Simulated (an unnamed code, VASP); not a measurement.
# Te2Pt in two plane-wave programs, part 2 of 2

Aim: how closely do two programs agree when they are given the same cell, functional and k mesh? The cell is taken from a series of runs on this material, whose earlier steps may have relaxed, scaled, displaced or heated it; both programs get it as it stands.

VASP 6.6.1 and the unnamed code.

So far: The structure; VASP: zone-centre phonons, PBE.

## 3. The unnamed code: zone-centre phonons, PBE

Level of this step: the unnamed code beside VASP: Kohn-Sham DFT, plane waves, PBE (unnamed code).

The unnamed code runs on its PAW soft_1 files.

The same cell, functional, mesh and smearing now go to the unnamed code, which takes its cutoff from its data sets.

Input file input.yaml:

```yaml
crystal:
  lattice:
    - [3.9035773718, 0.0, 0.0]
    - [-1.9517886859, 3.3805971697, 0.0]
    - [0.0, 0.0, 31.0]
  atoms:
    - { symbol: Pt, position: [0.3333333333, 0.6666666667, 0.3225806452] }
    - { symbol: Te, position: [0.6666666667, 0.3333333333, 0.3724538085] }
    - { symbol: Te, position: [0.6666666667, 0.3333333333, 0.2727074818] }
  periodic: [true, true, false]
kpoints:
  mp_grid: { grid: [12, 12, 1] }
hamiltonian:
  xc: pbe
  pseudopotentials: { kind: paw, paw: { folder: soft_1 } }
scf:
  occupations: { method: methfessel_paxton, width: 0.2 }
output:
  eigenvalues: true
phonons:
  method: dfpt
```

Run with:

```console
dft run input.yaml --threads 4 --pin off --max-ram 16384MiB --backend cpu --events-out ev --progress --plain --runs-dir out
```

Numbers of over 12 decimals in the logs are rounded to 6 here.

Output:

```text
Warning: crystal.symmetry: narrowed to the stabiliser of the run's FFT grids — unitary ops 12 → 6. A phonons.method: dfpt run fills in the rows of the dynamical matrix that it does not solve by its symmetry operations, which is exact only for operations that map its FFT grids onto themselves: filled in by any other, the frequencies could depend on the order in which like atoms are typed, or, by more than the grids' own error, on where the crystal sits among the grids' points. Excluded: 6 operations. The run can therefore solve more perturbations, solve them on more k-points, or both, and cost more. [rest of the remark cut]
Engine: dft, aarch64-unknown-linux-gnu
Pseudopotentials: kind: paw
Pseudopotential: Pt, paw, valence charge 18, recommended cutoff 420 eV (normal), soft_1/Pt.paw
Pseudopotential: Te, paw, valence charge 16, recommended cutoff 420 eV (normal), soft_1/Te.paw
Functional definition: PBE
  parameter kappa = 0.804
  parameter beta = 0.066725
  exchange = pbe_x(kappa = kappa, mu = beta*pi^2/3)
  correlation = pbe_c(beta = beta)
Crystal: 3 atoms, lattice volume = 409.089 Å³
Basis set: ecut = 420 eV, 8071 PW (Γ), exchange–correlation on 54×54×432 points (8 copies of the dense FFT grid, shifted against one another)
Bands: 30, of which v1, the nominal top of the filled ones, is band 25 counted from 1 (24 counted from 0)
Symmetry: 12 space group operations
k-points: 43 of 144 (irreducible under 2 space group operations, time reversal used)
Non-local potential: Pt, projectors of the file, l = 0: 3, l = 1: 2, l = 2: 2, l = 3: 1
Non-local potential: Te, projectors of the file, l = 0: 2, l = 1: 2, l = 2: 2, l = 3: 1
PAW form: soft (Blöchl's): semilocal exchange-correlation on the pseudo side does not see the compensation charge
PAW one-centre angular grid: Pt, 590 points (default); XC on 64 Gauss nodes
PAW one-centre angular grid: Te, 590 points (default); XC on 64 Gauss nodes
Initial density: superposition of atomic densities (neutral atoms: chi_scale 0, normalization atom)
Initial wavefunctions: pseudopotential atomic-orbital guess
Functional: x = pbe(κ = 0.804, μ = 0.219515), c = pbe(β = 0.066725)
iter 1 solved again at ethr=2.55e-3 eV; its pass at ethr=3.10e-3 eV (dr2=1.27e0 eV) is discarded
SCF iter   1: F=—  HF=-26485.301828 eV  |F-HF|=—  |Δ(HF+E_count)|=         —  Δρ=1.94e-2  dr2=1.28e0  ethr=2.55e-3  ⟨swp⟩=1.5  Hψ=10558  notcnv=0
preconditioner: auto → LDOS  [metal: Δε(μ)=0.062 eV  Ē_g=8.013 eV  σ=0.200 eV  W_gap=0.26  n_scr=48 (ndim 8)  ℏωp=8.6 eV  f_vac=0.765  D(μ)=2.52/eV (n_scr^D=10)  β→1.0]
SCF iter   2: F=—  HF=-26485.075472 eV  |F-HF|=—  |Δ(HF+E_count)|=   2.26e-1  S|Δr|=    0.00e0  Δρ=7.22e-3  dr2=2.27e-1  ethr=2.55e-3  ⟨swp⟩=4.0  Hψ=3337  notcnv=0
SCF iter   3: F=—  HF=-26485.014324 eV  |F-HF|=—  |Δ(HF+E_count)|=   6.11e-2  S|Δr|=    0.00e0  Δρ=2.54e-3  dr2=3.53e-2  ethr=4.54e-4  ⟨swp⟩=3.0  Hψ=3343  notcnv=0  defer=2
SCF iter   4: F=—  HF=-26485.006039 eV  |F-HF|=—  |Δ(HF+E_count)|=   8.28e-3  S|Δr|=    0.00e0  Δρ=6.67e-4  dr2=2.17e-3  ethr=7.06e-5  ⟨swp⟩=3.0  Hψ=2685  notcnv=0  defer=2
SCF iter   5: F=—  HF=-26485.005826 eV  |F-HF|=—  |Δ(HF+E_count)|=   2.13e-4  S|Δr|=    0.00e0  Δρ=1.70e-4  dr2=1.87e-4  ethr=4.34e-6  ⟨swp⟩=3.1  Hψ=2751  notcnv=0  defer=2
SCF iter   6: F=—  HF=-26485.005962 eV  |F-HF|=—  |Δ(HF+E_count)|=   1.35e-4  S|Δr|=    0.00e0  Δρ=2.99e-5  dr2=6.81e-6  ethr=3.73e-7  ⟨swp⟩=3.1  Hψ=2244  notcnv=0  defer=2
SCF iter   7: F=—  HF=-26485.005957 eV  |F-HF|=—  |Δ(HF+E_count)|=   4.82e-6  S|Δr|=    0.00e0  Δρ=9.85e-6  dr2=1.81e-6  ethr=1.36e-8  ⟨swp⟩=3.3  Hψ=2933  notcnv=0  defer=2
SCF iter   8: F=—  HF=-26485.006065 eV  |F-HF|=—  |Δ(HF+E_count)|=   1.08e-4  S|Δr|=    0.00e0  Δρ=3.98e-6  dr2=2.22e-7  ethr=3.61e-9  ⟨swp⟩=3.7  Hψ=2756  notcnv=0  defer=2
SCF iter   9: F=—  HF=-26485.006065 eV  |F-HF|=—  |Δ(HF+E_count)|=   1.90e-7  S|Δr|=    0.00e0  Δρ=1.02e-6  dr2=6.01e-9  ethr=4.45e-10  ⟨swp⟩=3.5  Hψ=2590  notcnv=0  defer=2
SCF iter  10: F=—  HF=-26485.006065 eV  |F-HF|=—  |Δ(HF+E_count)|=   2.65e-8  S|Δr|=    0.00e0  Δρ=2.20e-7  dr2=3.09e-10  ethr=1.20e-11  ⟨swp⟩=3.1  Hψ=2678  notcnv=0  defer=2
SCF iter  11: F=—  HF=-26485.006065 eV  |F-HF|=—  |Δ(HF+E_count)|=   1.59e-9  S|Δr|=    0.00e0  Δρ=5.49e-8  dr2=1.27e-11  ethr=1.00e-12  ⟨swp⟩=3.3  Hψ=2674  notcnv=0  defer=2
SCF iter  12: F=-26485.006065 eV  HF=-26485.006065 eV  |F-HF|=2.07e-10  |Δ(HF+E_count)|=  8.62e-10  S|Δr|=    0.00e0  Δρ=1.56e-8  dr2=2.28e-12  ethr=1.00e-12  ⟨swp⟩=15.7  Hψ=9642  notcnv=0
SCF 1 converged in 12 iterations: F = -26485.006065 eV  dr2 = 2.28e-12
  greatest PAW one-centre occupation: 1.000 electrons in one spin orbital (limit 2), on the Pt atom at site 0 (counted from 0), in its partial waves of l = 0
DFPT response loops at Γ: preconditioner auto → none (partly filled bands, converged f_vac=0.767); β = 0.50; Broyden in place of MSR1
SCF converged after 12 iterations
Stability not checked: this state was not tested for a lower state beside it, because cold or Methfessel-Paxton smearing, or corrected tetrahedra, fill the levels in a way that the test cannot read (fill_not_monotonic; see scf.lower_state_search)
Free energy (F): -26485.006065 eV
Harris-Foulkes:  -26485.006065 eV  (|F-HF|=2.07e-10)
Internal energy: -26485.001978 eV  (E = F + TS)
E sigma→0 (E₀):  -26485.005043 eV
Entropy (-TS):   -0.004087 eV (-1.362 meV/atom)
Fermi energy:    -4.065898 eV
Step filling:    the computed levels leave a gap of 0.0891 eV = 0.4 smearing widths at the electron count; against every level under it full and every level over it empty, smearing changes F+E_penalty+E_count by +0.247 meV and its σ→0 estimate by +1.269 meV
--- Per-component energies (eV) ---
  E_band       = -1585.713334
  E_kinetic    = 940.770899
  E_local      = -111808.469688  (includes V_loc(G=0)·N_el)
  E_nonlocal   = 333.844501
  E_hartree    = 55264.304574
  E_xc         = -476.620057
  E_vxc        = -474.217347  (∫ρ·V_xc dr)
  E_paw        = -18824.584316  (= ΣΔE_a)
  E_vpaw       = -1106.252024  (= ΣTr[D̂ρ^β])
  E_aug_tail   = 0.001270  (compensation charges beyond the density's cutoff)
  E_ewald      = 48085.750839
  E_smearing   = -0.004087  (= −TS)
  E_closure    = 0.000000  (closes the sum)
  Σ components = -26485.006065   (vs F -26485.006065, Δ=0.00e0)
--- Band table (eV; the first three rows and the last of 43) ---
  k-point 0: bands = [... 21 lower, -6.7709, -5.3301, -3.2402, -3.2402, -3.2047, -3.2047, -1.5842 (-1.5842°), -0.4838, ... 1 higher]
  k-point 1: bands = [... 21 lower, -6.8279, -5.2469, -3.7325, -3.5521, -3.4339, -3.1711, -1.1364 (-1.1365°), -0.3728, ... 1 higher]
  k-point 2: bands = [... 21 lower, -7.0068, -5.1804, -4.5220, -4.0945, -3.9125, -3.0864, -0.6031 (-0.6033°), -0.1285, ... 1 higher]
  k-point 42: bands = [... 21 lower, -7.5243, -6.8088, -6.6498, -5.4098, -3.9540, -2.8480, -0.8926, 0.6385, ... 1 higher]
  ° read free of the cell's end (the report's vacuum.weakly_bound_levels)
--- Phonons (Γ-DFPT): 6 representative perturbations + reference, on 43 of 144 k-points (Σ response iterations 31) ---
  ASR residual: 1.573e-4 → 0.000e0 eV/Å²; symmetrization residual: 7.255e-5 eV/Å²
  The last average, over the group as it would stand without the narrowing to the FFT grids, took up to 2.359e-6 eV/Å² of the zone centre's force constants
  ASR residual per site (eV/Å²): 1.57e-4 9.41e-5 8.90e-5
  Γ frequencies (cm⁻¹): 0.00 0.00 0.00 88.60 88.60 114.29 114.29 114.53 155.70
  non-analytic LO–TO correction: not included (Born effective charges unavailable; polar crystals: no LO–TO splitting at Γ)
```

Run time: 2.7 min. Hardware: 4 threads of Arm Neoverse V1, shared host; peak memory 1.9 GiB.

## 4. Side by side

Known differences besides the potentials themselves: the unnamed code cuts the interaction across the vacuum, VASP repeats the sheet without a dipole correction; the data sets hold 50 valence electrons in the unnamed code (on its PAW soft_1 files) and 22 in VASP; the cutoff is 420 eV in the unnamed code and 500 eV in VASP. Total energies have different zeros and are not compared.

Both answers:

| quantity | unnamed code | VASP | difference |
| --- | --- | --- | --- |
| optical mode 1 to 2 (cm⁻¹) | 88.6 | 88.4 | +0.25 % |
| optical mode 3 (cm⁻¹) | 114.3 | 114.0 | +0.23 % |
| optical mode 4 (cm⁻¹) | 114.3 | 114.4 | -0.12 % |
| optical mode 5 (cm⁻¹) | 114.5 | 114.4 | +0.09 % |
| optical mode 6 (cm⁻¹) | 155.7 | 156.4 | -0.43 % |

Modes are paired by rising frequency, not by their patterns, so a pair may set unlike modes beside each other; they are those without the splitting of longitudinal modes. Where the cell holds vacuum, a pressure given here is an average over it and none of the material.

## 5. Outcome

```json
{
 "r.m.s. difference of the optical zone-centre modes, each program's sorted by frequency (zone-centre phonons, PBE)": "0.33 cm⁻¹"
}
```

The r.m.s. difference of the optical zone-centre modes, each program's sorted by frequency is 0.33 cm⁻¹ (zone-centre phonons, PBE). The data sets hold unlike numbers of valence electrons (50 in the unnamed code and 22 in VASP), so part of the differences may come from the potentials. How closely two codes agree says nothing of how well the functional describes the real material.

[Lines on the potential files, build, host, timing and source positions are cut from VASP's logs without a mark.]

[Logs are printed without paths, hosts, clocks, repeated set-up lines and the standing remarks that a program may print on its own settings, such as how far it seeks lower states.]

[Hosts, paths, dates, database ids (printed as entryN), source tags and the programs' standing remarks are cut or masked in the printed files.]

[VASP runs that did not converge can be left out without a line of their own.]
